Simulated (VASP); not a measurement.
A VASP calculation is set up with these files.

INCAR:
```
SYSTEM = AlN
PREC = Accurate
ENCUT = 520
EDIFF = 1E-6
NELM = 100
ALGO = Normal
LREAL = .FALSE.
LASPH = .TRUE.
ISMEAR = 0
SIGMA = 0.05
GGA = PE
LWAVE = .FALSE.
LCHARG = .FALSE.
ISIF = 2
```

**POSCAR**
```
AlN
1
    0.0000000000     2.1900000000     2.1900000000
    2.1900000000     0.0000000000     2.1900000000
    2.1900000000     2.1900000000     0.0000000000
Al N
1 1
Direct
  0.0000000000   0.0000000000   0.0000000000
  0.2500000000   0.2500000000   0.2500000000
```

KPOINTS:
```
Automatic mesh
0
Monkhorst-Pack
8 7 4
0 0 0
```

POTCAR, in this order: Al N (PBE.64 set). Program: vasp_std.

Output

File standard output:
```
 POSCAR found type information on POSCAR AlN
 POSCAR found :  2 types and       2 ions
 Reading from existing POTCAR
 Reading from existing POTCAR
 LDA part: xc-table for (Slater+PW92), standard interpolation

 -----------------------------------------------------------------------------
|                                                                             |
|           W    W    AA    RRRRR   N    N  II  N    N   GGGG   !!!           |
|           W    W   A  A   R    R  NN   N  II  NN   N  G    G  !!!           |
|           W    W  A    A  R    R  N N  N  II  N N  N  G       !!!           |
|           W WW W  AAAAAA  RRRRR   N  N N  II  N  N N  G  GGG   !            |
|           WW  WW  A    A  R   R   N   NN  II  N   NN  G    G                |
|           W    W  A    A  R    R  N    N  II  N    N   GGGG   !!!           |
|                                                                             |
|     Your reciprocal lattice and k-lattice belong to different lattice       |
|     classes:                                                                |
|                                                                             |
|        The reciprocal lattice is body-centered cubic,                       |
|        whereas your k-lattice is triclinic.                                 |
|                                                                             |
|     Results are often still useful ...                                      |
|                                                                             |
 -----------------------------------------------------------------------------

 POSCAR, INCAR and KPOINTS ok, starting setup
 WAVECAR not read
 entering main loop
       N       E                     dE             d eps       ncg     rms          rms(c)
DAV:   1     0.109834664681E+02    0.10983E+02   -0.40617E+03  1880   0.831E+02
DAV:   2    -0.166837471813E+02   -0.27667E+02   -0.26990E+02  2384   0.144E+02
DAV:   3    -0.172092346829E+02   -0.52549E+00   -0.52549E+00  2144   0.260E+01
DAV:   4    -0.172108953653E+02   -0.16607E-02   -0.16607E-02  2720   0.134E+00
DAV:   5    -0.172108988834E+02   -0.35181E-05   -0.35181E-05  2184   0.437E-02    0.858E+00
DAV:   6    -0.148655744222E+02    0.23453E+01   -0.13555E+01  1880   0.237E+01    0.291E+00
DAV:   7    -0.148567407923E+02    0.88336E-02   -0.10419E-01  1848   0.337E+00    0.199E+00
DAV:   8    -0.148508011911E+02    0.59396E-02   -0.18696E-02  2144   0.189E+00    0.412E-01
DAV:   9    -0.148504818296E+02    0.31936E-03   -0.84765E-04  2600   0.232E-01    0.206E-01
DAV:  10    -0.148505859844E+02   -0.10415E-03   -0.25523E-04  1960   0.138E-01    0.310E-02
DAV:  11    -0.148505849267E+02    0.10576E-05   -0.51587E-06  2392   0.184E-02    0.143E-02
DAV:  12    -0.148505851305E+02   -0.20379E-06   -0.99191E-07  1696   0.976E-03
   1 F= -.14850585E+02 E0= -.14850585E+02  d E =-.631526E-15
```

### OUTCAR
```
------------------------ aborting loop because EDIFF is reached ----------------------------------------
  FORCE on cell =-STRESS in cart. coord.  units (eV):
  Direction    XX          YY          ZZ          XY          YZ          ZX
  --------------------------------------------------------------------------------------
  Total        0.3764511      0.3764511      0.3764511     -0.0000000      0.0000000      0.0000000
  in kB       28.7115599     28.7115599     28.7115599     -0.0000000      0.0000000      0.0000000
  external PRESSURE =      28.7115599 kB  Pullay stress =       0.0000000 kB
  volume of cell :       21.01
      direct lattice vectors                 reciprocal lattice vectors
     0.000000000  2.190000000  2.190000000    -0.228310502  0.228310502  0.228310502
     2.190000000  0.000000000  2.190000000     0.228310502 -0.228310502  0.228310502
     2.190000000  2.190000000  0.000000000     0.228310502  0.228310502 -0.228310502
  FREE ENERGIE OF THE ION-ELECTRON SYSTEM (eV)
  ---------------------------------------------------
  free  energy   TOTEN  =       -14.8505851305 eV

  energy  without entropy=      -14.8505851305  energy(sigma->0) =      -14.85058513
```
(Selected blocks of OUTCAR.)

Problem. Read the log: what went wrong, and how is it fixed?

Solution. The cause: the mesh has unequal divisions along equivalent axes and breaks the lattice's symmetry. The run ends without an error. Against the sound run, the energy per atom (σ→0) falls by 0.003 eV/atom; the pressure falls by 0.01 GPa; the band gap, read off the mesh points, goes up by 0.60 eV, only because the uneven mesh misses Γ and X, where the band edges lie. To mend it, correct KPOINTS.
File KPOINTS:
```
Automatic mesh
0
Gamma
8 8 8
0 0 0
```
The mended run (PBE GGA, plane waves, VASP's PBE PAW potentials (set 64)) converges, and its OSZICAR ends with
```
   1 F= -.14844434E+02 E0= -.14844434E+02  d E =-.778369E-14
```

The compound is AlN in the zinc blende structure, a metastable form; wurtzite is the usual one. The cell was not relaxed at this level.
